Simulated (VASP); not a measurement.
# CaMg2 (P-3m1) in VASP: further runs

CaMg2 is run at these levels: r2SCAN; tasks: single point.

Everything below comes from runs of VASP 6.6.1. Logs are shortened: lines on timing, memory, paths and dates and some standing lists are left out, and cuts for length are marked.

## 1. The cell of the first run

Symmetry: P-3m1, No. 164, trigonal system. Conventional cell: a = 3.598 Å, b = 3.598 Å, c = 7.869 Å, α = 90.00°, β = 90.00°, γ = 120.00°. Ca (site symmetry -3m) has 6 Mg at 3.46 Å and 6 Ca at 3.60 Å within 4.6 Å. Within 4.1 Å of Mg (site symmetry 3m) lie 9 Mg at 3.12 to 3.60 Å and 3 Ca at 3.46 Å.

## 2. Single point, r2SCAN, non-collinear spin, zero start, spin-orbit coupling

Contents of POSCAR:

```
CaMg2
1.0
    1.7987543783      3.1155339736      0.0000000000
   -1.7987543783      3.1155339736      0.0000000000
    0.0000000000      0.0000000000      7.8689559654
Ca Mg
1 2
Direct
    0.0000000000      0.0000000000      0.0000000000
    0.3333333333      0.3333333333      0.3522602103
    0.6666666667      0.6666666667      0.6477397897
```

Contents of INCAR.step1:

```
ALGO     = Normal         # electronic algorithm
EDIFF    = 1E-4           # SCF threshold, eV
ENCUT    = 520            # plane-wave cutoff, eV
GGA      = PE             # functional
GGA_COMPAT= False        
ISMEAR   = 0              # smearing method
LASPH    = True           # aspherical terms in the spheres
LCHARG   = False          # write CHGCAR
LREAL    = False          # projectors in reciprocal space
LSORBIT  = True           # spin-orbit coupling
LWAVE    = True           # write WAVECAR
MAGMOM   = 0 0 0 0 0 0 0 0 0 # initial moments
NBANDS   = 27             # bands
NELM     = 150            # most SCF steps
PREC     = Accurate       # precision mode
SIGMA    = 0.005          # smearing width, eV
```

Contents of INCAR.step2:

```
ALGO     = Normal         # electronic algorithm
EDIFF    = 1E-6           # SCF threshold, eV
ENCUT    = 520            # plane-wave cutoff, eV
GGA_COMPAT= False        
ISIF     = 2              # what is computed and relaxed
ISMEAR   = 0              # smearing method
ISTART   = 1            
LASPH    = True           # aspherical terms in the spheres
LCHARG   = False          # write CHGCAR
LMIXTAU  = True         
LORBIT   = 11             # projections on sites
LORBMOM  = True         
LREAL    = False          # projectors in reciprocal space
LSORBIT  = True           # spin-orbit coupling
LWAVE    = False          # write WAVECAR
MAGMOM   = 0 0 0 0 0 0 0 0 0 # initial moments
METAGGA  = R2SCAN         # meta-GGA
NBANDS   = 27             # bands
NELM     = 150            # most SCF steps
PREC     = Accurate       # precision mode
SIGMA    = 0.005          # smearing width, eV
```

Contents of KPOINTS:

```
k-points
0
Gamma
  6 6 3
```

Potentials or basis: VASP PAW PBE potentials, release 64 (Ca_sv, Mg).

The run is started by

```sh
cat potpaw_PBE.64/Ca_sv/POTCAR potpaw_PBE.64/Mg/POTCAR > POTCAR
cp INCAR.step1 INCAR
mpirun -np 1 vasp_ncl > vasp.out
cp INCAR.step2 INCAR
mpirun -np 1 vasp_ncl > vasp.out
```

OUTCAR:

```text
EDIFF = 1E-6
   ENCUT = 520
   ISIF = 2
   ISMEAR = 0
   ISTART = 1
   LASPH = True
   LORBIT = 11
   LREAL = False
   LSORBIT = True
   METAGGA = R2SCAN
   NELM = 150
   PREC = Accurate

 ion  position               nearest neighbor table
   1  0.000  0.000  0.000-
   2  0.333  0.333  0.352-   3 3.12   3 3.12   3 3.12
   3  0.667  0.667  0.648-   2 3.12   2 3.12   2 3.12

  LATTYP: Found a hexagonal cell.
 ALAT       =     3.5975087566
 C/A-ratio  =     2.1873347635

  Lattice vectors:

 A1 = (   1.7987543783,  -3.1155339736,   0.0000000000)
 A2 = (   1.7987543783,   3.1155339736,   0.0000000000)
 A3 = (   0.0000000000,   0.0000000000,   7.8689559654)

Analysis of symmetry for initial positions (statically):
=====================================================================
 Subroutine PRICEL returns:
 Original cell was already a primitive cell.

 Routine SETGRP: Setting up the symmetry group for a
 hexagonal supercell.

 Subroutine GETGRP returns: Found 12 space group operations
 (whereof 12 operations were pure point group operations)
 out of a pool of 24 trial point group operations.

The static configuration has the point symmetry D_3d.

Analysis of symmetry for dynamics (positions and initial velocities):
=====================================================================
 Subroutine PRICEL returns:
 Original cell was already a primitive cell.

 Routine SETGRP: Setting up the symmetry group for a
 hexagonal supercell.

 Subroutine GETGRP returns: Found 12 space group operations
 (whereof 12 operations were pure point group operations)
 out of a pool of 24 trial point group operations.

The dynamic configuration has the point symmetry D_3d.

Analysis of structural, dynamic, and magnetic symmetry:
=====================================================================
 Subroutine PRICEL returns:
 Original cell was already a primitive cell.

 Routine SETGRP: Setting up the symmetry group for a
 hexagonal supercell.

 Subroutine GETGRP returns: Found 12 space group operations
 (whereof 12 operations were pure point group operations)
 out of a pool of 24 trial point group operations.

The overall configuration has the point symmetry D_3d.

 Subroutine INISYM returns: Found 12 space group operations
 (whereof 12 operations are pure point group operations),
 and found     1 'primitive' translations

----------------------------------------------------------------------------------------

                                     Primitive cell

  volume of cell :      88.1965

  direct lattice vectors                    reciprocal lattice vectors
     1.798754378  3.115533974  0.000000000     0.277970136  0.160486133  0.000000000
    -1.798754378  3.115533974  0.000000000    -0.277970136  0.160486133  0.000000000
     0.000000000  0.000000000  7.868955965     0.000000000  0.000000000  0.127081662

  length of vectors
     3.597508757  3.597508757  7.868955965     0.320972266  0.320972266  0.127081662

  position of ions in fractional coordinates (direct lattice)
     0.000000000  0.000000000  0.000000000
     0.333333333  0.333333333  0.352260210
     0.666666667  0.666666667  0.647739790

  ion indices of the primitive-cell ions
   primitive index   ion index
                 1           1
                 2           2
                 3           3

----------------------------------------------------------------------------------------

 KPOINTS: k-points

Automatic generation of k-mesh.
 Grid dimensions read from file:
 generate k-points for:    6    6    3

 Generating k-lattice:

  Cartesian coordinates                     Fractional coordinates (reciprocal lattice)
[... 85 lines left out ...]
  volume of cell :       88.20
 maximum number of plane-waves:      4798
   NGX = 13   NGY = 13   NGZ = 29

 number of electron      14.0000001 magnetization       0.0000000      0.0000000      0.0000000

 number of electron      14.0000001 magnetization       0.0000000     -0.0000000      0.0000000

 number of electron      14.0000001 magnetization      -0.0000000     -0.0000000     -0.0000000

 Free energy of the ion-electron system (eV)
  ---------------------------------------------------
  ext. energy  EPLUGINS =         0.00000000
  ---------------------------------------------------
  free energy    TOTEN  =       -14.96918717 eV

  energy without entropy =      -14.96918717  energy(sigma->0) =      -14.96918717

 E-fermi :   2.0634     XC(G=0):  -8.6807

 val. band max:        2.0074494869   @ k =   0.3333   0.3333   0.3333
 cond. band min:       2.1500406403   @ k =   0.5000   0.1667   0.0000
 fundamental gap:      0.1425911534
 Fermi energy:         2.0634076806

 k-point     1 :       0.0000    0.0000    0.0000
  band No.  band energies     occupation
      1     -41.2306      1.00000
      2     -41.2306      1.00000
      3     -21.5417      1.00000
      4     -21.5417      1.00000
      5     -21.1809      1.00000
      6     -21.1809      1.00000
[... 482 lines left out ...]
     25       6.6440      0.00000
     26       6.6479      0.00000
 [bands above 26 left out]

------------------------ aborting loop because EDIFF is reached ----------------------------------------

  FORCE on cell =-STRESS in cart. coord.  units (eV):
  Direction    XX          YY          ZZ          XY          YZ          ZX
  --------------------------------------------------------------------------------------
  -------------------------------------------------------------------------------------
  Total       -0.0196613     -0.0196613     -0.0569091      0.0000000      0.0000000      0.0000000
  in kB       -0.3571676     -0.3571676     -1.0338107      0.0000000      0.0000000      0.0000000
  external PRESSURE =      -0.5827153 kB  Pullay stress =       0.0000000 kB

 VOLUME and BASIS-vectors are now :
 -----------------------------------------------------------------------------
  energy-cutoff  :      520.00
  volume of cell :       88.20
      direct lattice vectors                 reciprocal lattice vectors
     1.798754378  3.115533974  0.000000000     0.277970136  0.160486133  0.000000000
    -1.798754378  3.115533974  0.000000000    -0.277970136  0.160486133  0.000000000
     0.000000000  0.000000000  7.868955965     0.000000000  0.000000000  0.127081662

 POSITION                                       TOTAL-FORCE (eV/Angst)
 -----------------------------------------------------------------------------------
      0.00000      0.00000      0.00000        -0.000000      0.000000      0.000000
      0.00000      2.07702      2.77192        -0.000000      0.000000      0.016878
      0.00000      4.15405      5.09704         0.000000     -0.000000     -0.016878
 -----------------------------------------------------------------------------------
    total drift:                                0.000000     -0.000000      0.000000

  FREE ENERGIE OF THE ION-ELECTRON SYSTEM (eV)
  ---------------------------------------------------
  free  energy   TOTEN  =       -14.9691871651 eV

  energy  without entropy=      -14.9691871651  energy(sigma->0) =      -14.96918717

 orbital moment (x)

 # of ion     p       d       tot
 ----------------------------------------
  1        -0.000   0.000   0.000
  2        -0.000  -0.000  -0.000
  3        -0.000  -0.000  -0.000
 ----------------------------------------
           -0.000   0.000  -0.000

 orbital moment (y)

 # of ion     p       d       tot
 ----------------------------------------
  1         0.000   0.000   0.000
  2        -0.000  -0.000  -0.000
  3        -0.000   0.000  -0.000
 ----------------------------------------
           -0.000   0.000  -0.000

 orbital moment (z)

 # of ion     p       d       tot
 ----------------------------------------
  1        -0.000  -0.000  -0.000
  2         0.000   0.000   0.000
  3         0.000   0.000   0.000
 ----------------------------------------
           -0.000  -0.000  -0.000

 Spin-Orbit-Coupling matrix elements

 Ion:    1  E_soc:     -0.0056315
 l=   1
     0.0000000    -0.0009341    -0.0009451
    -0.0009341     0.0000000    -0.0009341
    -0.0009451    -0.0009341     0.0000000
 l=   2
     0.0000000    -0.0000003     0.0000000    -0.0000003     0.0000006
    -0.0000003     0.0000000    -0.0000006    -0.0000005    -0.0000003
     0.0000000    -0.0000006     0.0000000    -0.0000006     0.0000000
    -0.0000003    -0.0000005    -0.0000006     0.0000000    -0.0000003
     0.0000006    -0.0000003     0.0000000    -0.0000003     0.0000000
 l=   3
     0.0000000     0.0000000     0.0000000     0.0000000     0.0000000     0.0000000     0.0000000
     0.0000000     0.0000000     0.0000000     0.0000000     0.0000000     0.0000000     0.0000000
     0.0000000     0.0000000     0.0000000     0.0000000     0.0000000     0.0000000     0.0000000
     0.0000000     0.0000000     0.0000000     0.0000000     0.0000000     0.0000000     0.0000000
[... 29 lines left out ...]
 l=   2
     0.0000000     0.0000000     0.0000000     0.0000000     0.0000000
     0.0000000     0.0000000     0.0000000     0.0000000     0.0000000
     0.0000000     0.0000000     0.0000000     0.0000000     0.0000000
     0.0000000     0.0000000     0.0000000     0.0000000     0.0000000
     0.0000000     0.0000000     0.0000000     0.0000000     0.0000000
 l=   3
     0.0000000     0.0000000     0.0000000     0.0000000     0.0000000     0.0000000     0.0000000
     0.0000000     0.0000000     0.0000000     0.0000000     0.0000000     0.0000000     0.0000000
     0.0000000     0.0000000     0.0000000     0.0000000     0.0000000     0.0000000     0.0000000
     0.0000000     0.0000000     0.0000000     0.0000000     0.0000000     0.0000000     0.0000000
     0.0000000     0.0000000     0.0000000     0.0000000     0.0000000     0.0000000     0.0000000
     0.0000000     0.0000000     0.0000000     0.0000000     0.0000000     0.0000000     0.0000000
     0.0000000     0.0000000     0.0000000     0.0000000     0.0000000     0.0000000     0.0000000

 total charge

# of ion       s       p       d       tot
------------------------------------------
    1        2.073   5.845   0.203   8.121
    2        0.211   0.103   0.007   0.321
    3        0.211   0.103   0.007   0.321
--------------------------------------------------
tot          2.495   6.051   0.218   8.764

 magnetization (x)

# of ion       s       p       d       tot
------------------------------------------
    1        0.000   0.000  -0.000  -0.000
    2       -0.000  -0.000   0.000  -0.000
    3       -0.000  -0.000   0.000  -0.000
--------------------------------------------------
tot         -0.000  -0.000  -0.000  -0.000

 magnetization (y)

# of ion       s       p       d       tot
------------------------------------------
    1        0.000  -0.000   0.000  -0.000
    2       -0.000   0.000   0.000  -0.000
    3       -0.000   0.000   0.000  -0.000
--------------------------------------------------
tot         -0.000  -0.000   0.000  -0.000

 magnetization (z)

# of ion       s       p       d       tot
------------------------------------------
    1        0.000   0.000  -0.000  -0.000
    2        0.000   0.000   0.000   0.000
    3        0.000   0.000   0.000   0.000
--------------------------------------------------
tot          0.000   0.000  -0.000  -0.000
```

Run time: 9.5 min. Hardware: 1 thread of Intel Xeon Platinum 8375C at 2.90GHz (Ice Lake), shared host; peak memory 0.5 GiB.

What came out:

```
Free energy                                           : -14.9692 eV
Pressure                                              : -0.1 GPa
Largest force                                         : 0.017 eV/Å
Net moment                                            : 0.00 μB per cell
Valence electrons inside the program's atomic spheres : Ca 8.12; Mg 0.32
```

Forces on the atoms (eV/Å):
```
Ca   0.000  0.000  0.000
Mg   0.000  0.000  0.017
Mg   0.000  0.000 -0.017
```

Moments on the atoms (μB; x, y, z):
```
Ca  0.00 0.00 0.00
Mg  0.00 0.00 0.00
Mg  0.00 0.00 0.00
```

Caveat: the PAW data sets were made with another functional, which shifts forces and pressure a little.

## 3. Single point, r2SCAN

This run uses another cell than the first one, of 21.02 Å³/atom.

Contents of POSCAR:

```
CaMg2
1.0
    1.8026950000      3.1223560000      0.0000000000
   -1.8026950000      3.1223560000      0.0000000000
    0.0000000000      0.0000000000      5.6012310000
Ca Mg
1 2
Direct
    0.0000000000      0.0000000000      0.0000000000
    0.3333300000      0.3333400000      0.2500000000
    0.6666700000      0.6666600000      0.7500000000
```

Contents of INCAR.step1:

```
PREC = Accurate
ENCUT = 520
ISMEAR = -1
SIGMA = 0.1
LREAL = False
LASPH = True
NELM = 80
NBANDS = 14
GGA = PE
ALGO = Normal
EDIFF = 1E-4
LWAVE = True
LCHARG = False
```

Contents of INCAR.step2:

```
PREC = Accurate
ENCUT = 520
EDIFF = 1E-6
ISMEAR = -1
SIGMA = 0.1
LREAL = False
LASPH = True
NELM = 80
ALGO = Normal
ISIF = 2
LWAVE = False
LCHARG = False
METAGGA = R2SCAN
LMIXTAU = True
NBANDS = 14
ISTART = 1
```

Contents of KPOINTS:

```
regular mesh
0
Gamma
  11 11 6
```

Potentials or basis: VASP PAW PBE potentials, release 64 (Ca_sv, Mg).

The run is started by

```sh
cat potpaw_PBE.64/Ca_sv/POTCAR potpaw_PBE.64/Mg/POTCAR > POTCAR
cp INCAR.step1 INCAR
mpirun -np 1 vasp_std > vasp.out
cp INCAR.step2 INCAR
mpirun -np 1 vasp_std > vasp.out
```

OUTCAR:

```text
PREC = Accurate
   ENCUT = 520
   EDIFF = 1E-6
   ISMEAR = -1
   LREAL = False
   LASPH = True
   NELM = 80
   ISIF = 2
   METAGGA = R2SCAN
   ISTART = 1

 ion  position               nearest neighbor table
   1  0.000  0.000  0.000-   3 2.51   2 2.51   3 2.51   2 2.51   3 2.51   2 2.51
   2  0.333  0.333  0.250-   1 2.51   1 2.51   1 2.51   3 3.49   3 3.49   3 3.49   3 3.49   3 3.49
                             3 3.49
   3  0.667  0.667  0.750-   1 2.51   1 2.51   1 2.51   2 3.49   2 3.49   2 3.49   2 3.49   2 3.49
                             2 3.49

  LATTYP: Found a hexagonal cell.
 ALAT       =     3.6053871157
 C/A-ratio  =     1.5535727012

  Lattice vectors:

 A1 = (   1.8026950000,  -3.1223560000,   0.0000000000)
 A2 = (   1.8026950000,   3.1223560000,   0.0000000000)
 A3 = (   0.0000000000,   0.0000000000,   5.6012310000)

Analysis of symmetry for initial positions (statically):
=====================================================================
 Subroutine PRICEL returns:
 Original cell was already a primitive cell.

 Routine SETGRP: Setting up the symmetry group for a
 hexagonal supercell.

 Subroutine GETGRP returns: Found  4 space group operations
[... 184 lines left out ...]
     10       7.3662      0.00000
     11       7.3663      0.00000
     12       8.2020      0.00000
     13      12.5836      0.00000
     14      13.0327      0.00000
[... 377 lines left out ...]
      1     -38.5999      2.00000
      2     -19.1462      2.00000
      3     -19.1145      2.00000
      4     -18.8961      2.00000
      5       1.0960      2.00000
      6       1.4531      2.00000
      7       3.3012      1.91107
      8       3.6196      0.94160
      9       5.8092      0.00000
     10       5.9816      0.00000
     11       7.0733      0.00000
     12       7.8866      0.00000
     13       9.3306      0.00000
     14       9.3370      0.00000

 [... further k-points ...]

------------------------ aborting loop because EDIFF is reached ----------------------------------------

  FORCE on cell =-STRESS in cart. coord.  units (eV):
  Direction    XX          YY          ZZ          XY          YZ          ZX
  --------------------------------------------------------------------------------------
  -------------------------------------------------------------------------------------
  Total       11.6574186     11.6570326      9.2488271     -0.0003127     -0.0000672      0.0001163
  in kB      296.2066626    296.1968546    235.0060759     -0.0079467     -0.0017063      0.0029551
  external PRESSURE =     275.8031977 kB  Pullay stress =       0.0000000 kB

 VOLUME and BASIS-vectors are now :
 -----------------------------------------------------------------------------
  energy-cutoff  :      520.00
  volume of cell :       63.05
      direct lattice vectors                 reciprocal lattice vectors
     1.802695000  3.122356000  0.000000000     0.277362504  0.160135487  0.000000000
    -1.802695000  3.122356000  0.000000000    -0.277362504  0.160135487  0.000000000
     0.000000000  0.000000000  5.601231000     0.000000000  0.000000000  0.178532183

 POSITION                                       TOTAL-FORCE (eV/Angst)
 -----------------------------------------------------------------------------------
      0.00000      0.00000      0.00000        -0.000000      0.000000      0.000000
     -0.00002      2.08158      1.40031         0.000059     -0.000034      4.356525
      0.00002      4.16313      4.20092        -0.000059      0.000034     -4.356525
 -----------------------------------------------------------------------------------
    total drift:                                0.000000      0.000000     -0.000000

  FREE ENERGIE OF THE ION-ELECTRON SYSTEM (eV)
  ---------------------------------------------------
  free  energy   TOTEN  =        -9.7752725108 eV

  energy  without entropy=       -9.6886195138  energy(sigma->0) =       -9.73194601
```

OUTCAR.step1:

```text
PREC = Accurate
   ENCUT = 520
   ISMEAR = -1
   LREAL = False
   LASPH = True
   NELM = 80
[... 633 lines left out ...]
      0.00000      0.00000      0.00000         0.000000      0.000000      0.000000
     -0.00002      2.08158      1.40031         0.000072     -0.000042      4.267654
      0.00002      4.16313      4.20092        -0.000072      0.000042     -4.267654
 -----------------------------------------------------------------------------------
    total drift:                                0.000000      0.000000     -0.000000

  FREE ENERGIE OF THE ION-ELECTRON SYSTEM (eV)
  ---------------------------------------------------
  free  energy   TOTEN  =         0.2937849124 eV

  energy  without entropy=        0.3831629550  energy(sigma->0) =        0.33847393
```

It took 18 min on 1 thread of AMD EPYC 7R43 (Zen 3), shared host; peak memory 0.31 GiB.

Results:

```yaml
Free_energy: -9.7753 eV
Pressure: 27.6 GPa
Largest_force: 4.357 eV/Å
Band_gap_on_the_k_mesh: zero (bands 7 and 8 overlap by 1.72 eV)
```

Forces on the atoms (eV/Å):
```
Ca   0.000  0.000  0.000
Mg   0.000  0.000  4.357
Mg   0.000  0.000 -4.357
```

Levels at points of the mesh, in eV from the Fermi level:
```tsv
k point	band 4	band 5	band 6	band 7	band 8	band 9	band 10	band 11
(0.00, 0.00, 0.00)	-22.40	-6.42	-2.22	-1.05	1.92	1.92	3.76	3.76
(0.00, 0.00, 0.50)	-22.40	-5.24	-4.87	0.81	1.94	1.94	3.62	3.62
```

Caveat: the cell stands under pressure; the PAW data sets were made with another functional, which shifts forces and pressure a little.
